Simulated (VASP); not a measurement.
TlB:

```
CELL_PARAMETERS angstrom
0.00000 2.91228 2.91228
2.91228 0.00000 2.91228
2.91228 2.91228 0.00000
ATOMIC_POSITIONS crystal
Tl 0.75000 0.75000 0.75000
B 0.00000 0.00000 0.00000
```

The cell was built by a generator and needn't be a form met in nature.

- Program: VASP 6.6.1
- Task: relaxation of cell and atoms
- Functional: PBE
- Potentials or basis: VASP PAW PBE potentials, release 64 (Tl_d, B)
- Cutoff: 600 eV
- k mesh: 8 × 8 × 8
- Occupations: fermi-dirac, width 0.05 eV
- Spin: no spin polarisation

At the start: pressure -6.4 GPa; volume 24.70 Å³/atom.

Problem. How do energy, volume and symmetry change on relaxing?

Solution. Over 4 steps the energy falls by 97.9 meV/atom and the volume is 20.60 Å³/atom (-16.6 %); space group F-43m (No. 216, to 0.05 Å).

Step by step:
```
step  energy change (eV)  largest force (eV/Å)  pressure (GPa)  volume (Å³)
   1              0.0000                0.0000           -6.41        49.40
   2             -0.1877                0.0000           -1.70        42.67
   3             -0.1956                0.0000           -0.22        41.38
   4             -0.1957                0.0000            0.06        41.20
```

Final structure:
```
Tl B
1.0
     0.00000    2.74125    2.74125
     2.74125    0.00000    2.74125
     2.74125    2.74125    0.00000
Tl B
1 1
Direct
  0.75000 0.75000 0.75000
  0.00000 0.00000 0.00000
```

Caveat: the volume moved by over 15 % at a fixed basis, so the end points are rough.

Run time: the PBE cell relaxation behind this (2 atoms in its input) needed 59 s of wall time on one MPI rank of Intel Xeon 6975P-C (Granite Rapids). Command: `mpirun -np 1 vasp_std > vasp.out`. The host was shared with other jobs.
